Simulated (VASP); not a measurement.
# NiO with PBE + D3(BJ) + U: from relaxation to properties, part 9 of 10

What structure does NiO take at this level, and what are its properties? The start is a cell from a database of measured crystal structures.

VASP 6.6.1, plane waves and PAW; the level of theory is named at each step.

Still holding for the runs below: The magnetic order is the lowest of the few collinear ones that converged above; longer or canted patterns were not tried. The cell is doubled for it, so bands and modes from the zone boundary of the chemical cell fold onto Γ and the labels are those of the larger cell.

So far, gap on the k-mesh (eV): step 2 (magnetic order: ferromagnetic) 1.92; step 3 (magnetic order: antiferromagnetic, q = (0, 0, 1/2)) 3.16; step 4 (magnetic order: antiferromagnetic, q = (1/2, 1/2, 0)) 2.04; step 6 (full relaxation (PBE + D3(BJ) + U)) 3.17; step 7 (density, ELF and potential (PBE + D3(BJ) + U)) 3.17.

## (11) Optical spectrum (PBE + D3(BJ) + U)

Level of this step: PBE with D3(BJ), DFT+U (Ni d 5 eV), spin-polarised from an antiferromagnetic start; plane waves and PAW (Ni, O) (VASP).

LOPTICS sums transitions from filled to empty bands. The mesh is finer than in the run before. NBANDS is raised for it.

File INCAR:

```
SYSTEM = NiO
PREC = Accurate
ENCUT = 520
EDIFF = 1E-06
NELM = 100
ISMEAR = 0
SIGMA = 0.05
LREAL = .FALSE.
ALGO = Normal
GGA = PE
IVDW = 12
NBANDS = 48
ISPIN = 2
MAGMOM = 1.688 -1.688 0 0
LDAU = .TRUE.
LDAUTYPE = 2
LDAUL = 2 -1
LDAUU = 5 0
LDAUJ = 0 0
LDAUPRINT = 1
LASPH = .TRUE.
LMAXMIX = 4
LORBIT = 11
LWAVE = .FALSE.
LCHARG = .FALSE.
KPAR = 4
LOPTICS = .TRUE.
NEDOS = 1500
CSHIFT = 0.1
```

File POSCAR:

```
NiO
1.0
    0.0000000000      2.0829255300      2.0829255300
    2.0829255300      0.0000000000      2.0829255300
    4.1646130828      4.1646130828      0.0012379773
Ni O
2 2
Direct
    0.0000000000      0.0000000000      0.0000000000
    0.0000000000      0.0000000000      0.5000000000
    0.5000000000      0.5000000000      0.2500000000
    0.5000000000      0.5000000000      0.7500000000
```

File KPOINTS:

```
Automatic mesh
0
Gamma
14 14 14
0 0 0
```

The projector-augmented-wave data sets are Ni and O (PBE family, release 64).

On the command line:

```
$ mpirun -np 4 vasp_std
```

Log:

```text
[... set-up lines as in an earlier step ...]
 entering main loop
       N       E                     dE             d eps       ncg     rms          rms(c)
DAV:   1     0.264606489564E+03    0.26461E+03   -0.11769E+04 63008   0.890E+02
DAV:   2     0.932424136473E+01   -0.25528E+03   -0.21852E+03 55816   0.245E+02
DAV:   3    -0.201682490606E+02   -0.29492E+02   -0.27141E+02 64240   0.789E+01
DAV:   4    -0.207958122166E+02   -0.62756E+00   -0.62507E+00 63496   0.116E+01
DAV:   5    -0.208013229355E+02   -0.55107E-02   -0.55098E-02 68968   0.996E-01    0.218E+01
DAV:   6    -0.199036299356E+02    0.89769E+00   -0.25667E+00 67176   0.515E+01    0.246E+01
DAV:   7    -0.205927451299E+02   -0.68912E+00   -0.11723E+00 63072   0.197E+01    0.121E+01
DAV:   8    -0.207628917693E+02   -0.17015E+00   -0.29676E-01 71824   0.581E+00    0.777E+00
DAV:   9    -0.208635464111E+02   -0.10065E+00   -0.61753E-02 67560   0.462E+00    0.158E+00
DAV:  10    -0.208713654599E+02   -0.78190E-02   -0.20862E-02 70792   0.150E+00    0.325E-01
DAV:  11    -0.208726343783E+02   -0.12689E-02   -0.71834E-03 67952   0.412E-01    0.972E-02
DAV:  12    -0.208727971800E+02   -0.16280E-03   -0.18416E-04 68064   0.689E-02    0.579E-02
DAV:  13    -0.208728589024E+02   -0.61722E-04   -0.34153E-05 74064   0.756E-02    0.159E-02
DAV:  14    -0.208728659982E+02   -0.70959E-05   -0.19002E-05 68488   0.265E-02    0.720E-03
DAV:  15    -0.208728676081E+02   -0.16098E-05   -0.13971E-06 64160   0.111E-02    0.460E-03
DAV:  16    -0.208728678270E+02   -0.21899E-06   -0.46891E-07 52688   0.696E-03
   1 F= -.21941571E+02 E0= -.21941571E+02  d E =-.545333E-13  mag=     0.0000
 optical routines
 imaginary and real dielectric function
 recalculating local potential from charge density
 direction            1
 direction            2
 direction            3
```

Run time: 1.9 min. Hardware: 4 MPI ranks of Intel Xeon 6975P-C (Granite Rapids), shared host; peak memory 5.5 GiB; 7.6 min of CPU time.

OUTCAR, selected parts (step 11):

```text
   k-points           NKPTS =    288   k-points in BZ     NKDIM =    288   number of bands    NBANDS=     48

   NELECT =      32.0000    total number of electrons

atom =   1  type =  1  l = 2

 onsite density matrix

spin component  1

spin component  2

  0.9778 -0.0000  0.0003 -0.0000  0.0000
 -0.0000  0.9778  0.0001  0.0000 -0.0003
  0.0003  0.0001  0.1775  0.0001  0.0000
 -0.0000  0.0000  0.0001  0.9778  0.0003
  0.0000 -0.0003  0.0000  0.0003  0.1775

 occupancies and eigenvectors

  o =  0.1775  v =  0.0000  0.0000  0.0000  0.0000  0.0000 -0.0004 -0.0002  1.0000 -0.0002 -0.0000      0.0000  0.0000  0.0000  0.0000  0.0000  0.0000  0.0000  0.0000  0.0000  0.0000
  o =  0.1775  v =  0.0000  0.0000  0.0000  0.0000  0.0000 -0.0000  0.0003  0.0000 -0.0003  1.0000      0.0000  0.0000  0.0000  0.0000  0.0000  0.0000  0.0000  0.0000  0.0000  0.0000
  o =  0.9778  v =  0.0000  0.0000  0.0000  0.0000  0.0000  0.0000 -0.7071  0.0000  0.7071  0.0005      0.0000  0.0000  0.0000  0.0000  0.0000  0.0000  0.0000  0.0000  0.0000  0.0000
  o =  0.9778  v =  0.0000  0.0000  0.0000  0.0000  0.0000  0.8165  0.4083  0.0005  0.4082 -0.0000      0.0000  0.0000  0.0000  0.0000  0.0000  0.0000  0.0000  0.0000  0.0000  0.0000
  o =  0.9778  v =  0.0000  0.0000  0.0000  0.0000  0.0000 -0.5774  0.5774 -0.0000  0.5774 -0.0000      0.0000  0.0000  0.0000  0.0000  0.0000  0.0000  0.0000  0.0000  0.0000  0.0000
  o =  0.9802  v =  0.0000 -0.7071  0.0000  0.7071  0.0005  0.0000  0.0000  0.0000  0.0000  0.0000      0.0000  0.0000  0.0000  0.0000  0.0000  0.0000  0.0000  0.0000  0.0000  0.0000
  o =  0.9802  v =  0.8165  0.4083  0.0005  0.4082 -0.0000  0.0000  0.0000  0.0000  0.0000  0.0000      0.0000  0.0000  0.0000  0.0000  0.0000  0.0000  0.0000  0.0000  0.0000  0.0000
  o =  0.9802  v = -0.5774  0.5774 -0.0000  0.5774 -0.0000  0.0000  0.0000  0.0000  0.0000  0.0000      0.0000  0.0000  0.0000  0.0000  0.0000  0.0000  0.0000  0.0000  0.0000  0.0000
  o =  1.0243  v =  0.0004  0.0002 -1.0000  0.0002 -0.0000  0.0000  0.0000  0.0000  0.0000  0.0000      0.0000  0.0000  0.0000  0.0000  0.0000  0.0000  0.0000  0.0000  0.0000  0.0000
  o =  1.0243  v =  0.0000  0.0004 -0.0000 -0.0004  1.0000  0.0000  0.0000  0.0000  0.0000  0.0000      0.0000  0.0000  0.0000  0.0000  0.0000  0.0000  0.0000  0.0000  0.0000  0.0000

atom =   2  type =  1  l = 2

 onsite density matrix

spin component  1

  0.9778 -0.0000  0.0003 -0.0000 -0.0000
 -0.0000  0.9778  0.0001  0.0000 -0.0003
  0.0003  0.0001  0.1775  0.0001  0.0000
 -0.0000  0.0000  0.0001  0.9778  0.0003
 -0.0000 -0.0003  0.0000  0.0003  0.1775

spin component  2

 occupancies and eigenvectors

  o =  0.1775  v = -0.0004 -0.0002  1.0000 -0.0002 -0.0000  0.0000  0.0000  0.0000  0.0000  0.0000      0.0000  0.0000  0.0000  0.0000  0.0000  0.0000  0.0000  0.0000  0.0000  0.0000
  o =  0.1775  v = -0.0000  0.0003  0.0000 -0.0003  1.0000  0.0000  0.0000  0.0000  0.0000  0.0000      0.0000  0.0000  0.0000  0.0000  0.0000  0.0000  0.0000  0.0000  0.0000  0.0000
  o =  0.9778  v =  0.0000 -0.7071  0.0000  0.7071  0.0005  0.0000  0.0000  0.0000  0.0000  0.0000      0.0000  0.0000  0.0000  0.0000  0.0000  0.0000  0.0000  0.0000  0.0000  0.0000
  o =  0.9778  v = -0.8165 -0.4083 -0.0005 -0.4082  0.0000  0.0000  0.0000  0.0000  0.0000  0.0000      0.0000  0.0000  0.0000  0.0000  0.0000  0.0000  0.0000  0.0000  0.0000  0.0000
  o =  0.9778  v = -0.5774  0.5774 -0.0000  0.5774 -0.0000  0.0000  0.0000  0.0000  0.0000  0.0000      0.0000  0.0000  0.0000  0.0000  0.0000  0.0000  0.0000  0.0000  0.0000  0.0000
  o =  0.9802  v =  0.0000  0.0000  0.0000  0.0000  0.0000  0.0000 -0.7071  0.0000  0.7071  0.0005      0.0000  0.0000  0.0000  0.0000  0.0000  0.0000  0.0000  0.0000  0.0000  0.0000
  o =  0.9802  v =  0.0000  0.0000  0.0000  0.0000  0.0000  0.8165  0.4083  0.0005  0.4082 -0.0000      0.0000  0.0000  0.0000  0.0000  0.0000  0.0000  0.0000  0.0000  0.0000  0.0000
  o =  0.9802  v =  0.0000  0.0000  0.0000  0.0000  0.0000 -0.5774  0.5774 -0.0000  0.5774 -0.0000      0.0000  0.0000  0.0000  0.0000  0.0000  0.0000  0.0000  0.0000  0.0000  0.0000
  o =  1.0243  v =  0.0000  0.0000  0.0000  0.0000  0.0000  0.0004  0.0002 -1.0000  0.0002  0.0000      0.0000  0.0000  0.0000  0.0000  0.0000  0.0000  0.0000  0.0000  0.0000  0.0000
  o =  1.0243  v =  0.0000  0.0000  0.0000  0.0000  0.0000  0.0000  0.0004  0.0000 -0.0004  1.0000      0.0000  0.0000  0.0000  0.0000  0.0000  0.0000  0.0000  0.0000  0.0000  0.0000

 E-fermi :   6.7326

 spin component 1
 k-point     1 :       0.0000    0.0000    0.0000
  band No.  band energies     occupation
    ...
     12       5.5087      1.00000
     13       5.5088      1.00000
     14       5.5165      1.00000
     15       5.6952      1.00000
     16       5.6953      1.00000
     17       9.8587      0.00000
     18      10.4341      0.00000
     19      10.4347      0.00000
     20      13.7691      0.00000
     21      18.3648      0.00000
    ...

 k-point     2 :       0.0714    0.0000    0.0000
  band No.  band energies     occupation
    ...
     12       5.2080      1.00000
     13       5.2238      1.00000
     14       5.2832      1.00000
     15       5.9216      1.00000
     16       5.9771      1.00000
     17      10.2537      0.00000
     18      10.3447      0.00000
     19      10.3900      0.00000
     20      14.1009      0.00000
     21      18.2934      0.00000
    ...

 Edisp (eV)   -1.06870

  Total       0.00782     0.00782     0.00782    -0.01550     0.01550     0.01550
  in kB       0.34676     0.34676     0.34676    -0.68711     0.68711     0.68711
  external pressure =        0.35 kB  Pullay stress =        0.00 kB

 POSITION                                       TOTAL-FORCE (eV/Angst)
 -----------------------------------------------------------------------------------
      0.00000      0.00000      0.00000         0.000000      0.000000      0.000000
      2.08231      2.08231      0.00062        -0.000000     -0.000000      0.000000
      2.08262      2.08262      2.08324         0.000000      0.000000      0.000000
      4.16492      4.16492      2.08385        -0.000000      0.000000     -0.000000
 -----------------------------------------------------------------------------------
    total drift:                                0.000000     -0.000000     -0.000000

  FREE ENERGIE OF THE ION-ELECTRON SYSTEM (eV)
  ---------------------------------------------------
  free  energy   TOTEN  =       -21.9415710440 eV

  energy  without entropy=      -21.9415710440  energy(sigma->0) =      -21.94157104

 plasma frequency squared (from intraband transitions) (eV^2)
  --------------------------------------------------------------------------------------
       0.000       0.000      -0.000
       0.000       0.000      -0.000
      -0.000      -0.000       0.000

[... 11 parts as in an earlier step ...]

[... 8 further parts left out ...]
```

These are independent-particle spectra without excitons or local fields, and fine structure depends on the mesh and on CSHIFT.

Numbers from this step:

```yaml
bands: 48
irreducible_k_points: 288
fermi_energy: 6.733 eV
pressure: 0.03468 GPa
```

The imaginary dielectric function, xx by photon energy; read off at these points:

```tsv
photon energy (eV)	imaginary dielectric function, xx
0.00	0
0.50	0.0142
1.00	0.0307
1.50	0.0524
2.00	0.0858
2.50	0.147
3.00	0.297
3.50	1.17
4.00	8.43
4.50	12.7
5.00	5.60
5.50	2.85
6.00	2.71
6.50	2.32
7.00	2.09
7.50	2.11
8.00	2.36
8.50	2.31
9.00	2.72
9.50	2.68
10.00	2.84
10.50	2.97
11.00	2.93
11.50	2.64
12.00	2.52
12.50	2.28
13.00	2.83
13.50	3.74
14.00	4.74
14.18	4.97
14.50	4.73
15.00	4.03
15.50	2.93
16.00	2.34
16.50	2.19
17.00	2.63
17.50	2.76
18.00	2.36
18.50	2.21
19.00	1.85
19.50	1.76
20.00	1.32
20.50	0.998
21.00	0.832
21.50	0.761
22.00	0.734
22.50	0.662
23.00	0.652
23.50	0.528
24.00	0.499
24.50	0.473
```

The real dielectric function, xx by photon energy:

```tsv
photon energy (eV)	real dielectric function, xx
0	5.68
1	5.83
2	6.37
3	7.97
4	12.5
5	-1.63
6	1.54
7	2.02
8	2.77
9	2.84
10	2.32
11	1.91
12	1.94
13	2.84
14	1.90
15	-0.391
16	-0.449
17	0.361
18	-0.423
19	-0.549
20	-0.737
21	-0.389
22	-0.133
23	-0.0432
24	0.145
```

## (12) Core levels (PBE + D3(BJ) + U)

Core levels shift with the potential at each site, so they tell like atoms on unlike sites apart.

INCAR: that of step 11 with these lines changed.

```diff
@@ -11,3 +11,3 @@
 IVDW = 12
-NBANDS = 48
+NBANDS = 24
 ISPIN = 2
@@ -26,4 +26,2 @@
 KPAR = 4
-LOPTICS = .TRUE.
-NEDOS = 1500
-CSHIFT = 0.1
+ICORELEVEL = 1
```

POSCAR is that of step 11.

File KPOINTS:

```
Automatic mesh
0
Gamma
9 9 9
0 0 0
```

On the command line:

```
$ mpirun -np 4 vasp_std
```

Log:

```text
[... set-up lines as in an earlier step ...]
 entering main loop
       N       E                     dE             d eps       ncg     rms          rms(c)
[... 15 cycles as in an earlier step ...]
DAV:  16    -0.208728793124E+02   -0.41776E-06   -0.36664E-07  4984   0.159E-02
   1 F= -.21941583E+02 E0= -.21941583E+02  d E =-.264144E-17  mag=    -0.0000
```

Wall time 21 s (4 MPI ranks); peak memory 1.1 GiB; 78 s of CPU time.

Parts of OUTCAR (step 12):

```text
   NELECT =      32.0000    total number of electrons

atom =   1  type =  1  l = 2

 onsite density matrix

spin component  1

spin component  2

  0.9778 -0.0000  0.0004 -0.0000 -0.0000
 -0.0000  0.9778  0.0002  0.0000 -0.0003
  0.0004  0.0002  0.1775  0.0002 -0.0000
 -0.0000  0.0000  0.0002  0.9778  0.0003
 -0.0000 -0.0003 -0.0000  0.0003  0.1775

 occupancies and eigenvectors

  o =  0.1775  v =  0.0000  0.0000  0.0000  0.0000  0.0000 -0.0004 -0.0002  1.0000 -0.0002  0.0000      0.0000  0.0000  0.0000  0.0000  0.0000  0.0000  0.0000  0.0000  0.0000  0.0000
  o =  0.1775  v =  0.0000  0.0000  0.0000  0.0000  0.0000  0.0000  0.0004 -0.0000 -0.0004  1.0000      0.0000  0.0000  0.0000  0.0000  0.0000  0.0000  0.0000  0.0000  0.0000  0.0000
  o =  0.9778  v =  0.0000  0.0000  0.0000  0.0000  0.0000  0.0000  0.7071  0.0000 -0.7071 -0.0005      0.0000  0.0000  0.0000  0.0000  0.0000  0.0000  0.0000  0.0000  0.0000  0.0000
  o =  0.9778  v =  0.0000  0.0000  0.0000  0.0000  0.0000  0.8165  0.4082  0.0005  0.4083  0.0000      0.0000  0.0000  0.0000  0.0000  0.0000  0.0000  0.0000  0.0000  0.0000  0.0000
  o =  0.9778  v =  0.0000  0.0000  0.0000  0.0000  0.0000 -0.5774  0.5774 -0.0000  0.5774  0.0000      0.0000  0.0000  0.0000  0.0000  0.0000  0.0000  0.0000  0.0000  0.0000  0.0000
  o =  0.9802  v = -0.0000  0.7071  0.0000 -0.7071  0.0001  0.0000  0.0000  0.0000  0.0000  0.0000      0.0000  0.0000  0.0000  0.0000  0.0000  0.0000  0.0000  0.0000  0.0000  0.0000
  o =  0.9802  v = -0.8165 -0.4083  0.0001 -0.4082 -0.0000  0.0000  0.0000  0.0000  0.0000  0.0000      0.0000  0.0000  0.0000  0.0000  0.0000  0.0000  0.0000  0.0000  0.0000  0.0000
  o =  0.9802  v =  0.5774 -0.5773  0.0000 -0.5773 -0.0000  0.0000  0.0000  0.0000  0.0000  0.0000      0.0000  0.0000  0.0000  0.0000  0.0000  0.0000  0.0000  0.0000  0.0000  0.0000
  o =  1.0243  v = -0.0001 -0.0000 -1.0000 -0.0000 -0.0000  0.0000  0.0000  0.0000  0.0000  0.0000      0.0000  0.0000  0.0000  0.0000  0.0000  0.0000  0.0000  0.0000  0.0000  0.0000
  o =  1.0243  v =  0.0000 -0.0000 -0.0000  0.0000  1.0000  0.0000  0.0000  0.0000  0.0000  0.0000      0.0000  0.0000  0.0000  0.0000  0.0000  0.0000  0.0000  0.0000  0.0000  0.0000

atom =   2  type =  1  l = 2

 onsite density matrix

spin component  1

spin component  2

 occupancies and eigenvectors

  o =  0.1775  v = -0.0004 -0.0002  1.0000 -0.0002  0.0000  0.0000  0.0000  0.0000  0.0000  0.0000      0.0000  0.0000  0.0000  0.0000  0.0000  0.0000  0.0000  0.0000  0.0000  0.0000
  o =  0.1775  v = -0.0000 -0.0004  0.0000  0.0004 -1.0000  0.0000  0.0000  0.0000  0.0000  0.0000      0.0000  0.0000  0.0000  0.0000  0.0000  0.0000  0.0000  0.0000  0.0000  0.0000
  o =  0.9778  v = -0.0000  0.7071 -0.0000 -0.7071 -0.0005  0.0000  0.0000  0.0000  0.0000  0.0000      0.0000  0.0000  0.0000  0.0000  0.0000  0.0000  0.0000  0.0000  0.0000  0.0000
  o =  0.9778  v = -0.8165 -0.4083 -0.0005 -0.4082  0.0000  0.0000  0.0000  0.0000  0.0000  0.0000      0.0000  0.0000  0.0000  0.0000  0.0000  0.0000  0.0000  0.0000  0.0000  0.0000
  o =  0.9778  v = -0.5774  0.5774 -0.0000  0.5774 -0.0000  0.0000  0.0000  0.0000  0.0000  0.0000      0.0000  0.0000  0.0000  0.0000  0.0000  0.0000  0.0000  0.0000  0.0000  0.0000
  o =  0.9802  v =  0.0000  0.0000  0.0000  0.0000  0.0000  0.0000 -0.7071  0.0000  0.7071 -0.0001      0.0000  0.0000  0.0000  0.0000  0.0000  0.0000  0.0000  0.0000  0.0000  0.0000
  o =  0.9802  v =  0.0000  0.0000  0.0000  0.0000  0.0000 -0.8165 -0.4082  0.0001 -0.4082  0.0000      0.0000  0.0000  0.0000  0.0000  0.0000  0.0000  0.0000  0.0000  0.0000  0.0000
  o =  0.9802  v =  0.0000  0.0000  0.0000  0.0000  0.0000  0.5774 -0.5773  0.0000 -0.5773  0.0000      0.0000  0.0000  0.0000  0.0000  0.0000  0.0000  0.0000  0.0000  0.0000  0.0000
  o =  1.0243  v =  0.0000  0.0000  0.0000  0.0000  0.0000 -0.0001 -0.0000 -1.0000 -0.0000 -0.0000      0.0000  0.0000  0.0000  0.0000  0.0000  0.0000  0.0000  0.0000  0.0000  0.0000
  o =  1.0243  v =  0.0000  0.0000  0.0000  0.0000  0.0000  0.0000 -0.0000 -0.0000  0.0000  1.0000      0.0000  0.0000  0.0000  0.0000  0.0000  0.0000  0.0000  0.0000  0.0000  0.0000

 the core state eigenenergies are
   1-  1s  -8196.8878  2s   -966.7883  2p   -829.6640  3s    -95.9452  3p    -56.3318

   2-  1s  -8196.8878  2s   -966.7883  2p   -829.6640  3s    -95.9452  3p    -56.3318

   3-  1s   -498.1189
   4-  1s   -498.1189

 E-fermi :   6.7751

 k-point     2 :       0.1111    0.0000   -0.0000
  band No.  band energies     occupation
    ...
     12       4.9928      1.00000
     13       5.0471      1.00000
     14       5.1102      1.00000
     15       6.0396      1.00000
     16       6.1428      1.00000
     17      10.2660      0.00000
     18      10.3393      0.00000
     19      10.7181      0.00000
     20      14.5043      0.00000
     21      18.1936      0.00000
    ...

 Edisp (eV)   -1.06870

  Total       0.00394     0.00394     0.00394    -0.01633     0.01633     0.01633
  in kB       0.17453     0.17453     0.17453    -0.72424     0.72424     0.72424
  external pressure =        0.17 kB  Pullay stress =        0.00 kB

 POSITION                                       TOTAL-FORCE (eV/Angst)
 -----------------------------------------------------------------------------------
      0.00000      0.00000      0.00000        -0.000000      0.000000      0.000000
      2.08231      2.08231      0.00062        -0.000000     -0.000000      0.000000
      2.08262      2.08262      2.08324         0.000000      0.000000     -0.000000
      4.16492      4.16492      2.08385         0.000000      0.000000      0.000000
 -----------------------------------------------------------------------------------
    total drift:                                0.000000     -0.000000     -0.000000

  FREE ENERGIE OF THE ION-ELECTRON SYSTEM (eV)
  ---------------------------------------------------
  free  energy   TOTEN  =       -21.9415825294 eV

  energy  without entropy=      -21.9415825294  energy(sigma->0) =      -21.94158253

[... 17 parts as in an earlier step ...]

[... 2 further parts left out ...]
```

These are scalar-relativistic Kohn-Sham levels of the ground state, with no core hole, so they are not binding energies.

This step gave:

| Item | Value |
| --- | --- |
| bands | 24 |
| irreducible k-points | 85 |
| Fermi energy | 6.775 eV |
| pressure | 0.01745 GPa |
| valence top at k | 0, 0, 0.4444 |
| conduction bottom at k | 0.2222, 0.2222, 0 |
| least direct gap at k | -0.1111, 0, 0.3333 |
| gap on the k-mesh | 3.169 eV |
| least direct gap on the k-mesh | 3.590 eV |

Kohn-Sham core levels. Core levels, by row:

```tsv
atom	shell	level below the valence-band top (eV)
Ni1	1s	8203
Ni1	2s	973.3
Ni1	2p	836.2
Ni1	3s	102.4
Ni1	3p	62.83
Ni2	1s	8203
Ni2	2s	973.3
Ni2	2p	836.2
Ni2	3s	102.4
Ni2	3p	62.83
O3	1s	504.6
O4	1s	504.6
```

Atoms of one element give levels within 0.1 eV of each other.

[end of part 9 of 10]

[Lines on the potential files, build, host, timing and source positions are cut from VASP's logs without a mark.]

[Logs are printed without paths, hosts, clocks, repeated set-up lines and the standing remarks that a program may print on its own settings, such as how far it seeks lower states.]

[Hosts, paths, dates, database ids (printed as entryN), source tags and the programs' standing remarks are cut or masked in the printed files.]

[A measured line is paired with the nearest computed mode of its activity, which favours agreement.]

[In band tables of VASP the shares of atoms and orbitals are scaled to a sum of 1 inside the atoms' spheres.]
